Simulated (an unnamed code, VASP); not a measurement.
# Hf3WO8 (doped fluorite prototype): VASP beside the unnamed code

One calculation is typed for both programs; each brings its own data sets. How far apart do they land? The cell is invented: As first built, before any earlier steps moved the atoms or strained the cell (in the runner's words): doped fluorite prototype, lattice typed by the model. It may not be a known or stable phase. The two relaxations start from unlike cells of this crystal (the structure described is the unnamed code's start), so only their ends are compared.

Method: plane waves, with VASP 6.6.1 beside it; PBEsol, in the unnamed code.

## Step 1: Set-up

Symmetry: Pm-3m, No. 221, cubic system. The conventional cell has a = 5.080 Å, b = 5.080 Å, c = 5.080 Å, α = 90.00°, β = 90.00°, γ = 90.00°. Nearest to W lie 8 O at 2.20 Å. Nearest to Hf lie 8 O at 2.20 Å. Nearest to O lie 1 W at 2.20 Å and 3 Hf at 2.20 Å. As first built, before any earlier steps moved the atoms or strained the cell (in the runner's words): doped fluorite prototype, lattice typed by the model. Farther neighbours and most contacts between anions are not listed.

As a file:

```cif
data_structure
_symmetry_space_group_name_H-M 'Pm-3m'
_symmetry_Int_Tables_number 221
_cell_length_a 5.0800
_cell_length_b 5.0800
_cell_length_c 5.0800
_cell_angle_alpha 90.000
_cell_angle_beta 90.000
_cell_angle_gamma 90.000
_cell_volume 131.10
loop_
_atom_site_label
_atom_site_type_symbol
_atom_site_symmetry_multiplicity
_atom_site_Wyckoff_symbol
_atom_site_fract_x
_atom_site_fract_y
_atom_site_fract_z
_atom_site_occupancy
W1 W 1 a 0.00000 0.00000 0.00000 1
Hf1 Hf 3 c 0.00000 0.50000 0.50000 1
O1 O 8 g 0.25000 0.25000 0.25000 1
```

## Step 2: unnamed code: relaxation of cell and atoms, PBEsol

The unnamed code runs on its default PAW (the set named soft_2) files.

The relaxed volume is the usual yardstick between codes: in a stiff, nearly cubic crystal its relative difference is about their pressure difference at one cell divided by the bulk modulus.

Contents of input.yaml:

```yaml
crystal:
  lattice:
    - [5.08, 0.0, 0.0]
    - [0.0, 5.08, 0.0]
    - [0.0, 0.0, 5.08]
  atoms:
    - { symbol: W, position: [0.0, 0.0, 0.0], spin: 1.0 }
    - { symbol: Hf, position: [0.0, 0.5, 0.5], spin: 1.0 }
    - { symbol: Hf, position: [0.5, 0.0, 0.5], spin: 1.0 }
    - { symbol: Hf, position: [0.5, 0.5, 0.0], spin: 1.0 }
    - { symbol: O, position: [0.25, 0.25, 0.25] }
    - { symbol: O, position: [0.75, 0.75, 0.25] }
    - { symbol: O, position: [0.75, 0.25, 0.75] }
    - { symbol: O, position: [0.25, 0.75, 0.75] }
    - { symbol: O, position: [0.25, 0.25, 0.75] }
    - { symbol: O, position: [0.75, 0.75, 0.75] }
    - { symbol: O, position: [0.25, 0.75, 0.25] }
    - { symbol: O, position: [0.75, 0.25, 0.25] }
magnetization:
  spin_polarized: true
kpoints:
  mp_grid: { grid: [5, 5, 5] }
hamiltonian:
  xc: pbesol
scf:
  occupations: { method: fermi_dirac, width: 0.05 }
output: {}
relax:
  cell: {}
  max_steps: 40
```

On the command line:

```
$ dft run input.yaml --threads 16 --pin off --max-ram 28672MiB --backend cpu --events-out ev --progress --plain --runs-dir out
```

Numbers of over 12 decimals in the logs are rounded to 6 here.

Log:

```text
Engine: dft, aarch64-unknown-linux-gnu
Pseudopotentials: kind: paw
Pseudopotential: W, paw, valence charge 14, recommended cutoff 420 eV (normal), W.paw
Pseudopotential: Hf, paw, valence charge 26, recommended cutoff 420 eV (normal), Hf.paw
Pseudopotential: O, paw, valence charge 6, recommended cutoff 420 eV (normal), O.paw
Functional definition: PBEsol
  exchange = pbesol_x
  correlation = pbesol_c
Crystal: 12 atoms, lattice volume = 131.097 Å³
Basis set: ecut = 420 eV, 2553 PW (Γ), exchange–correlation on 72×72×72 points (8 copies of the dense FFT grid, shifted against one another)
Bands: 87, of which v1, the nominal top of the filled ones, is band 70 counted from 1 (69 counted from 0)
Symmetry: 48 space group operations
Space group: Pm-3m (ITA 221), of the structure as read, at distance tolerance 5.1e-5 Å
Magnetic group: BNS 221.92 (UNI 1594), of the structure as read, at distance tolerance 5.1e-5 Å
k-points: 10 of 125
Non-local potential: W, projectors of the file, l = 0: 3, l = 1: 2, l = 2: 2, l = 3: 1
Non-local potential: Hf, projectors of the file, l = 0: 3, l = 1: 2, l = 2: 2, l = 3: 3
Non-local potential: O, projectors of the file, l = 0: 2, l = 1: 2, l = 2: 1
PAW form: soft (Blöchl's): semilocal exchange-correlation on the pseudo side does not see the compensation charge
PAW frozen core: W, regenerated for the run's functional, and the local potential with it (the file was generated under x = pbe(κ = 0.804, μ = 0.219515), c = pbe(β = 0.066725))
PAW frozen core: Hf, regenerated for the run's functional, and the local potential with it (the file was generated under x = pbe(κ = 0.804, μ = 0.219515), c = pbe(β = 0.066725))
PAW frozen core: O, regenerated for the run's functional, and the local potential with it (the file was generated under x = pbe(κ = 0.804, μ = 0.219515), c = pbe(β = 0.066725))
PAW one-centre angular grid: W, 590 points (default); XC on 64 Gauss nodes
PAW one-centre angular grid: Hf, 590 points (default); XC on 64 Gauss nodes
PAW one-centre angular grid: O, 110 points (default); XC on 64 Gauss nodes
Initial density: superposition of atomic densities (chi_scale 0.1, normalization cell, long waves kept (reshape's long-wave potential 0.09 eV rms))
Starting moments: Σ|m| = 4 μB on 4 of 12 sites
Initial wavefunctions: pseudopotential atomic-orbital guess
Functional: x = pbesol(κ = 0.804, μ = 0.123457), c = pbesol(β = 0.046)
SCF iter   1: F=—  HF=-61558.325885 eV  |F-HF|=—  |Δ(HF+E_count)|=         —  Δρ=6.39e-2 (↑6.39e-2 ↓6.14e-2)  dr2=5.08e1  dr2_m=1.60e-1  M=1.998 μB ∫|m|=2.458 μB  β_m=0.30  ethr=3.10e-3  ⟨swp⟩=5.5  Hψ=6467  notcnv=0  defer=39
Mixer restart at iter 1: flushing history
preconditioner: auto → Kerker (q_TF=auto, 2.758 Å⁻¹)  [metal: Δε(μ)=0.019 eV  Ē_g=19.690 eV  σ=0.050 eV  W_gap=0.09  n_scr=32 (ndim 8)  ℏωp=37.3 eV  f_vac=0.000  D(μ)=9.97/eV (n_scr^D=122)]
spin=Collinear: Kerker preconditioning applied to the charge; magnetization (m = ρ↑ − ρ↓) channel mixes plain (no charge-response kernel on spin).
SCF iter   2: F=—  HF=-61556.628832 eV  |F-HF|=—  |Δ(HF+E_count)|=    1.70e0  Δρ=4.70e-2 (↑4.32e-2 ↓4.70e-2)  dr2=2.90e1  dr2_m=8.06e-2  M=1.988 μB ∫|m|=2.386 μB  β_m=0.64  ethr=3.10e-3  ⟨swp⟩=2.8  Hψ=3191  notcnv=0  defer=113
SCF iter   3: F=—  HF=-61550.812108 eV  |F-HF|=—  |Δ(HF+E_count)|=    5.82e0  Δρ=2.21e-2 (↑2.21e-2 ↓1.27e-2)  dr2=9.24e-1  dr2_m=1.52e-1  M=1.562 μB ∫|m|=1.709 μB  β_m=0.55  ethr=3.10e-3  ⟨swp⟩=4.0  Hψ=5045  notcnv=0  defer=110
SCF iter   4: F=—  HF=-61551.304635 eV  |F-HF|=—  |Δ(HF+E_count)|=   4.93e-1  Δρ=1.92e-2 (↑1.92e-2 ↓7.25e-3)  dr2=5.39e-1  dr2_m=1.18e-1  M=1.749 μB ∫|m|=1.807 μB  β_m=0.78  ethr=6.60e-4  ⟨swp⟩=2.3  Hψ=3497  notcnv=0  defer=122
SCF iter   5: F=—  HF=-61552.564351 eV  |F-HF|=—  |Δ(HF+E_count)|=    1.26e0  Δρ=5.27e-3 (↑5.27e-3 ↓3.67e-3)  dr2=5.87e-2  dr2_m=5.62e-3  M=1.999 μB ∫|m|=2.076 μB  β_m=0.87  ethr=3.85e-4  ⟨swp⟩=3.0  Hψ=3538  notcnv=0  defer=122
SCF iter   6: F=—  HF=-61552.607352 eV  |F-HF|=—  |Δ(HF+E_count)|=         —  Δρ=2.17e-3 (↑1.71e-3 ↓2.17e-3)  dr2=2.05e-2  dr2_m=1.11e-3  M=2.000 μB ∫|m|=2.117 μB  β_m=0.87  ethr=4.19e-5  ⟨swp⟩=2.0  Hψ=3518  notcnv=0  defer=130
Mixer restart at iter 6: flushing history
SCF iter   7: F=—  HF=-61552.610446 eV  |F-HF|=—  |Δ(HF+E_count)|=   3.09e-3  Δρ=1.11e-3 (↑1.11e-3 ↓1.04e-3)  dr2=7.47e-3  dr2_m=7.09e-5  M=2.000 μB ∫|m|=2.125 μB  β_m=0.92  ethr=1.46e-5  ⟨swp⟩=2.0  Hψ=2810  notcnv=0  defer=127
SCF iter   8: F=—  HF=-61552.611758 eV  |F-HF|=—  |Δ(HF+E_count)|=   1.31e-3  Δρ=6.94e-4 (↑6.34e-4 ↓6.94e-4)  dr2=3.34e-3  dr2_m=5.06e-6  M=2.000 μB ∫|m|=2.127 μB  β_m=0.88  ethr=5.33e-6  ⟨swp⟩=2.0  Hψ=2693  notcnv=0  defer=133
[...]
Crystal: 12 atoms, lattice volume = 126.094 Å³
[...]
preconditioner: auto → Resta (q_TF=auto, 2.776 Å⁻¹)  ε∞=5.6  [insulator: Δε(μ)=0.568 eV  Ē_g=17.372 eV  σ=0.050 eV  W_gap=0.99  n_scr=32 (ndim 8)  ℏωp=37.1 eV  f_vac=0.052  D(μ)=0.01/eV (n_scr^D=0)  ε∞_Penn≈5.6]
spin=Collinear: Resta preconditioning applied to the charge; magnetization (m = ρ↑ − ρ↓) channel mixes plain (no charge-response kernel on spin).
[...]
SCF iter   1: F=—  HF=-61552.807491 eV  |F-HF|=—  |Δ(HF+E_count)|=         —  Δρ=5.94e-6 (↑5.94e-6 ↓5.86e-6)  dr2=3.40e-8  dr2_m=1.08e-10  M=2.000 μB ∫|m|=2.110 μB  β_m=0.65  ethr=1.21e-9  ⟨swp⟩=4.3  Hψ=13074  notcnv=0
preconditioner: auto → Resta (q_TF=auto, 2.776 Å⁻¹)  ε∞=5.6  [insulator: Δε(μ)=0.568 eV  Ē_g=17.366 eV  σ=0.050 eV  W_gap=0.99  n_scr=32 (ndim 8)  ℏωp=37.1 eV  f_vac=0.052  D(μ)=0.01/eV (n_scr^D=0)  ε∞_Penn≈5.6]
spin=Collinear: Resta preconditioning applied to the charge; magnetization (m = ρ↑ − ρ↓) channel mixes plain (no charge-response kernel on spin).
SCF iter   2: F=—  HF=-61552.807491 eV  |F-HF|=—  |Δ(HF+E_count)|=   6.88e-8  Δρ=2.24e-6 (↑2.24e-6 ↓2.23e-6)  dr2=1.13e-8  dr2_m=1.57e-11  M=2.000 μB ∫|m|=2.110 μB  β_m=0.51  ethr=2.43e-11  ⟨swp⟩=2.1  Hψ=3030  notcnv=0
SCF iter   3: F=—  HF=-61552.807491 eV  |F-HF|=—  |Δ(HF+E_count)|=   7.87e-9  Δρ=1.22e-6 (↑1.22e-6 ↓1.22e-6)  dr2=4.39e-9  dr2_m=3.50e-12  M=2.000 μB ∫|m|=2.110 μB  β_m=0.76  ethr=8.08e-12  ⟨swp⟩=2.0  Hψ=2137  notcnv=0
SCF iter   4: F=—  HF=-61552.807491 eV  |F-HF|=—  |Δ(HF+E_count)|=   3.64e-9  Δρ=2.45e-7 (↑2.31e-7 ↓2.45e-7)  dr2=3.98e-10  dr2_m=4.47e-12  M=2.000 μB ∫|m|=2.110 μB  β_m=0.88  ethr=3.14e-12  ⟨swp⟩=2.0  Hψ=3068  notcnv=0
SCF iter   5: F=—  HF=-61552.807491 eV  |F-HF|=—  |Δ(HF+E_count)|=  2.91e-11  Δρ=9.40e-8 (↑9.40e-8 ↓8.52e-8)  dr2=4.41e-11  dr2_m=1.28e-13  M=2.000 μB ∫|m|=2.110 μB  β_m=0.69  ethr=1.00e-12  ⟨swp⟩=2.0  Hψ=2600  notcnv=0
SCF iter   6: F=—  HF=-61552.807491 eV  |F-HF|=—  |Δ(HF+E_count)|=  2.18e-11  Δρ=5.91e-8 (↑5.91e-8 ↓4.64e-8)  dr2=2.15e-11  dr2_m=9.39e-14  M=2.000 μB ∫|m|=2.110 μB  β_m=0.84  ethr=1.00e-12  ⟨swp⟩=1.0  Hψ=1740  notcnv=0
SCF iter   7: F=-61552.807491 eV  HF=-61552.807491 eV  |F-HF|=2.91e-11  |Δ(HF+E_count)|=  6.55e-11  Δρ=2.67e-8 (↑2.65e-8 ↓2.67e-8)  dr2=7.88e-12  dr2_m=5.74e-15  M=2.000 μB ∫|m|=2.110 μB  ethr=1.00e-12  ⟨swp⟩=3.1  Hψ=5812  notcnv=0
SCF 7 converged in 7 iterations: F = -61552.807491 eV  dr2 = 7.88e-12
relax step   7: F+E_penalty+E_count = -61552.80749114 eV  Δ(F+E_penalty+E_count) = +7.206e-4 eV  max|allowed force component| = 7.361e-4 eV/Å  Δτ_max = 0.0000 Å  P = +0.033 GPa  Ω = 126.094 Å³  stress off target by 3.26e-2 GPa  SCF on the basis re-selected at this cell (its energy is not comparable with the rows above)  (7 SCF iters)
basis re-selected at this cell: Δ(F+E_penalty+E_count) = +7.206e-4 eV, ΔP = -0.008 GPa vs the last step (what re-selecting the basis moved, of the pressure what is left beyond the Pulay correction that the steps carried, after the strain that the cell walked since its last selection, with what the two solves' SCF thresholds leave and, on support functions, any second-order correction that the steps lacked; it is no m [...]
SCF converged after 7 iterations
Magnetization: 1.9997 μB (70.9999 up, 69.0001 down)
Absolute magnetization: 2.1177 μB (∫|ρ↑−ρ↓|, with the PAW one-centre terms)
Spin contamination: 0.0059 ħ² per cell (⟨S²⟩ above its minimum at these occupations)
Per-site moments (μB) at R_I (Å): [(1.032269, 0.887693), (0.011530, 0.898383), (0.011530, 0.898383), (0.011530, 0.898383), (0.018008, 0.887693), (0.018008, 0.887693), (0.018008, 0.887693), (0.018008, 0.887693), (0.018008, 0.887693), (0.018008, 0.887693), (0.018008, 0.887693), (0.018008, 0.887693)]
Free energy (F): -61552.807491 eV
Harris-Foulkes:  -61552.807491 eV  (|F-HF|=2.91e-11)
Internal energy: -61552.807375 eV  (E = F + TS)
E sigma→0 (E₀):  -61552.807433 eV
Entropy (-TS):   -0.000116 eV (-0.010 meV/atom)
Fermi energy:    18.629481 eV
--- Per-component energies (eV) ---
  E_band       = 68.564017
  E_kinetic    = 3118.555432
  E_local      = -18891.223380  (includes V_loc(G=0)·N_el)
  E_nonlocal   = -3321.993432
  E_hartree    = 8547.388771
  E_xc         = -1741.704051
  E_vxc        = -1785.762741  (∫ρ·V_xc dr)
  E_paw        = -30074.994468  (= ΣΔE_a)
  E_vpaw       = 3854.191028  (= ΣTr[D̂ρ^β])
  E_aug_tail   = 0.019542  (compensation charges beyond the density's cutoff)
  E_ewald      = -19193.113159
  E_core_change = 4.257370  (= ΣΔE_core)
  E_smearing   = -0.000116  (= −TS)
  E_closure    = -0.000000  (closes the sum)
  Σ components = -61552.807491   (vs F -61552.807491, Δ=0.00e0)
--- Forces (eV/Å), atoms counted from 1 ---
  atom   1  W      0.00000000    -0.00000000    -0.00000000
  atom   2  Hf    -0.00000000     0.00000000     0.00000000
  atom   3  Hf     0.00000000    -0.00000000     0.00000000
  atom   4  Hf     0.00000000     0.00000000    -0.00000000
  atom   5  O     -0.00073614    -0.00073614    -0.00073614
  atom   6  O      0.00073614     0.00073614    -0.00073614
  atom   7  O      0.00073614    -0.00073614     0.00073614
  atom   8  O     -0.00073614     0.00073614     0.00073614
  atom   9  O     -0.00073614    -0.00073614     0.00073614
  atom  10  O      0.00073614     0.00073614     0.00073614
  atom  11  O     -0.00073614     0.00073614    -0.00073614
  atom  12  O      0.00073614    -0.00073614    -0.00073614
  max |Σ_I F_I| component: 2.28e-18 eV/Å
--- Stress (GPa, compression-positive) ---
        0.032598       0.000000      -0.000000
        0.000000       0.032598      -0.000000
       -0.000000      -0.000000       0.032598
  P = ⅓ Tr σ = 0.0326 GPa (0.326 kbar)
--- Relaxed structure (5 steps of the walk, 5 accepted, 2 SCFs on fresh bases) ---
  F+E_penalty+E_count = -61552.80749114 eV   max|allowed force component| = 7.361e-4 eV/Å   (the final SCF, on the basis selected at the relaxed cell)
  cell:  # Å, volume = 126.0940 Å³
    - [5.014545, 0, 0]
    - [0, 5.014545, 0.0]
    - [0, 0.0, 5.014545]
  atoms:
    - { symbol: W, position: [0, 0, 0] }
    - { symbol: Hf, position: [0, 0.500000, 0.500000] }
    - { symbol: Hf, position: [0.500000, 0, 0.500000] }
    - { symbol: Hf, position: [0.500000, 0.500000, 0] }
    - { symbol: O, position: [0.247769, 0.247769, 0.247769] }
    - { symbol: O, position: [0.752231, 0.752231, 0.247769] }
    - { symbol: O, position: [0.752231, 0.247769, 0.752231] }
    - { symbol: O, position: [0.247769, 0.752231, 0.752231] }
    - { symbol: O, position: [0.247769, 0.247769, 0.752231] }
    - { symbol: O, position: [0.752231, 0.752231, 0.752231] }
    - { symbol: O, position: [0.247769, 0.752231, 0.247769] }
    - { symbol: O, position: [0.752231, 0.247769, 0.247769] }
```

It took 23 s on 16 threads of Arm Neoverse N1, shared host; peak memory 1.1 GiB.

(Continued in part 2 of 2.)

[Lines on the potential files, build, host, timing and source positions are cut from VASP's logs without a mark.]

[Logs are printed without paths, hosts, clocks, repeated set-up lines and the standing remarks that a program may print on its own settings, such as how far it seeks lower states.]

[Hosts, paths, dates, database ids (printed as entryN), source tags and the programs' standing remarks are cut or masked in the printed files.]

[VASP runs that did not converge can be left out without a line of their own.]
